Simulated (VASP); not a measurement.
OSZICAR of a VASP run on MoSe₂ (2H layered):

**OSZICAR**
```
       N       E                     dE             d eps       ncg     rms          rms(c)
DAV:   1     0.398816763042E+03    0.39882E+03   -0.25403E+04  1144   0.128E+03
DAV:   2    -0.223271309883E+02   -0.42114E+03   -0.41201E+03  1228   0.365E+02
DAV:   3    -0.467654753339E+02   -0.24438E+02   -0.24271E+02  1247   0.738E+01
DAV:   4    -0.472692972656E+02   -0.50382E+00   -0.50235E+00  1197   0.103E+01
DAV:   5    -0.472808643310E+02   -0.11567E-01   -0.11562E-01  1259   0.134E+00    0.277E+01
DAV:   6    -0.459353729763E+02    0.13455E+01   -0.14468E+01  1166   0.211E+01    0.758E+00
DAV:   7    -0.456008002513E+02    0.33457E+00   -0.86270E+00  1082   0.145E+01    0.724E+00
DAV:   8    -0.452670045894E+02    0.33380E+00   -0.13940E+00  1215   0.647E+00    0.174E+00
DAV:   9    -0.452700348521E+02   -0.30303E-02   -0.14253E-01  1296   0.172E+00    0.826E-01
DAV:  10    -0.452647721698E+02    0.52627E-02   -0.29374E-02  1245   0.102E+00    0.103E-01
DAV:  11    -0.452648506407E+02   -0.78471E-04   -0.10480E-03  1229   0.175E-01    0.401E-02
DAV:  12    -0.452648450428E+02    0.55980E-05   -0.59477E-05  1230   0.390E-02    0.251E-02
DAV:  13    -0.452648426854E+02    0.23574E-05   -0.58212E-05  1324   0.430E-02    0.170E-02
DAV:  14    -0.452648412531E+02    0.14323E-05   -0.84219E-06  1136   0.177E-02    0.164E-03
DAV:  15    -0.452648412929E+02   -0.39749E-07   -0.28665E-07   741   0.274E-03
   1 F= -.45264841E+02 E0= -.45264841E+02  d E =-.452648E+02
       N       E                     dE             d eps       ncg     rms          rms(c)
DAV:   1    -0.452671589884E+02   -0.23177E-02   -0.79701E-02  1014   0.179E+00    0.265E-01
DAV:   2    -0.452660066934E+02    0.11523E-02   -0.12395E-02  1190   0.650E-01    0.180E-01
DAV:   3    -0.452655987513E+02    0.40794E-03   -0.17845E-03  1163   0.217E-01    0.581E-02
DAV:   4    -0.452655182922E+02    0.80459E-04   -0.41260E-04  1134   0.109E-01    0.258E-02
DAV:   5    -0.452655181089E+02    0.18330E-06   -0.17605E-05  1113   0.215E-02    0.124E-02
DAV:   6    -0.452655178562E+02    0.25263E-06   -0.16503E-06   725   0.610E-03
   2 F= -.45265518E+02 E0= -.45265518E+02  d E =-.676563E-03
       N       E                     dE             d eps       ncg     rms          rms(c)
DAV:   1    -0.452815813811E+02   -0.16063E-01   -0.71961E-01  1000   0.539E+00    0.794E-01
DAV:   2    -0.452711424691E+02    0.10439E-01   -0.11038E-01  1154   0.194E+00    0.536E-01
DAV:   3    -0.452675357750E+02    0.36067E-02   -0.15844E-02  1093   0.647E-01    0.174E-01
DAV:   4    -0.452668192660E+02    0.71651E-03   -0.36988E-03  1114   0.330E-01    0.778E-02
DAV:   5    -0.452668177157E+02    0.15503E-05   -0.16217E-04  1163   0.648E-02    0.376E-02
DAV:   6    -0.452668156561E+02    0.20596E-05   -0.17225E-05  1158   0.169E-02    0.172E-02
DAV:   7    -0.452668156693E+02   -0.13209E-07   -0.12974E-06   727   0.655E-03
   3 F= -.45266816E+02 E0= -.45266816E+02  d E =-.197438E-02
       N       E                     dE             d eps       ncg     rms          rms(c)
DAV:   1    -0.453252706371E+02   -0.58455E-01   -0.28960E+00  1000   0.108E+01    0.159E+00
DAV:   2    -0.452829985633E+02    0.42272E-01   -0.43784E-01  1146   0.385E+00    0.106E+00
DAV:   3    -0.452688182115E+02    0.14180E-01   -0.62413E-02  1085   0.129E+00    0.347E-01
DAV:   4    -0.452659926488E+02    0.28256E-02   -0.14985E-02  1092   0.668E-01    0.157E-01
DAV:   5    -0.452659863228E+02    0.63259E-05   -0.63843E-04  1163   0.129E-01    0.789E-02
DAV:   6    -0.452659771246E+02    0.91982E-05   -0.71500E-05  1203   0.346E-02    0.342E-02
DAV:   7    -0.452659771329E+02   -0.83510E-08   -0.68512E-06  1050   0.139E-02
   4 F= -.45265977E+02 E0= -.45265977E+02  d E =-.113584E-02
       N       E                     dE             d eps       ncg     rms          rms(c)
DAV:   1    -0.452967919102E+02   -0.30815E-01   -0.14322E+00  1000   0.765E+00    0.115E+00
DAV:   2    -0.452763045670E+02    0.20487E-01   -0.23269E-01  1154   0.283E+00    0.777E-01
DAV:   3    -0.452685063355E+02    0.77982E-02   -0.33575E-02  1085   0.941E-01    0.246E-01
DAV:   4    -0.452670513066E+02    0.14550E-02   -0.75398E-03  1084   0.464E-01    0.107E-01
DAV:   5    -0.452670623954E+02   -0.11089E-04   -0.30451E-04  1212   0.928E-02    0.617E-02
DAV:   6    -0.452670529009E+02    0.94945E-05   -0.39802E-05  1284   0.281E-02    0.252E-02
DAV:   7    -0.452670526567E+02    0.24415E-06   -0.63217E-06  1087   0.128E-02
   5 F= -.45267053E+02 E0= -.45267053E+02  d E =-.221136E-02
       N       E                     dE             d eps       ncg     rms          rms(c)
DAV:   1    -0.452697386797E+02   -0.26858E-02   -0.63479E-02  1027   0.186E+00    0.433E-01
DAV:   2    -0.452681518570E+02    0.15868E-02   -0.18847E-02  1138   0.864E-01    0.188E-01
DAV:   3    -0.452675087534E+02    0.64310E-03   -0.37615E-03  1092   0.280E-01    0.524E-02
DAV:   4    -0.452674544351E+02    0.54318E-04   -0.43909E-04  1057   0.129E-01    0.471E-02
DAV:   5    -0.452674600777E+02   -0.56426E-05   -0.34877E-05  1259   0.317E-02    0.345E-02
DAV:   6    -0.452674557253E+02    0.43525E-05   -0.28157E-05  1002   0.223E-02    0.461E-03
DAV:   7    -0.452674556893E+02    0.35979E-07   -0.28133E-06   801   0.108E-02
   6 F= -.45267456E+02 E0= -.45267456E+02  d E =-.403033E-03
       N       E                     dE             d eps       ncg     rms          rms(c)
DAV:   1    -0.452784506668E+02   -0.10995E-01   -0.29582E-01  1027   0.402E+00    0.940E-01
DAV:   2    -0.452710398214E+02    0.74108E-02   -0.86745E-02  1131   0.186E+00    0.405E-01
DAV:   3    -0.452681065649E+02    0.29333E-02   -0.17284E-02  1092   0.600E-01    0.113E-01
DAV:   4    -0.452678549963E+02    0.25157E-03   -0.20361E-03  1073   0.279E-01    0.103E-01
DAV:   5    -0.452678809525E+02   -0.25956E-04   -0.16073E-04  1275   0.687E-02    0.743E-02
DAV:   6    -0.452678607344E+02    0.20218E-04   -0.13044E-04  1109   0.480E-02    0.970E-03
DAV:   7    -0.452678606261E+02    0.10827E-06   -0.13288E-05  1090   0.228E-02    0.547E-03
DAV:   8    -0.452678605190E+02    0.10713E-06   -0.35588E-07   629   0.367E-03
   7 F= -.45267861E+02 E0= -.45267861E+02  d E =-.807862E-03
       N       E                     dE             d eps       ncg     rms          rms(c)
DAV:   1    -0.452681747922E+02   -0.31417E-03   -0.19269E-02  1021   0.717E-01    0.814E-02
DAV:   2    -0.452681262485E+02    0.48544E-04   -0.10921E-03  1132   0.189E-01    0.619E-02
DAV:   3    -0.452681107149E+02    0.15534E-04   -0.35243E-05  1125   0.324E-02    0.411E-02
DAV:   4    -0.452681055432E+02    0.51717E-05   -0.42609E-05  1090   0.402E-02    0.232E-02
DAV:   5    -0.452681046150E+02    0.92821E-06   -0.65761E-06  1065   0.148E-02
   8 F= -.45268105E+02 E0= -.45268105E+02  d E =-.244096E-03
```

Which electronic solver shows in the log?

It is blocked Davidson (ALGO = Normal, or the opening steps of other solvers). The INCAR had ALGO = Normal.

Can the final energy be trusted as converged?

The calculation finished and met its thresholds. It stopped with EDIFF = 1E-6, NELM = 100, NSW = 60 and EDIFFG = -0.02 after 8 ionic steps (LDA (Ceperley-Alder, Perdew-Zunger), plane waves, VASP's LDA PAW potentials (set 64)).

The compound is MoSe2 in the 2H layered structure. This run relaxes it. Symmetry was kept, so distortions that lower it aren't found. The start is the result of an earlier pass.
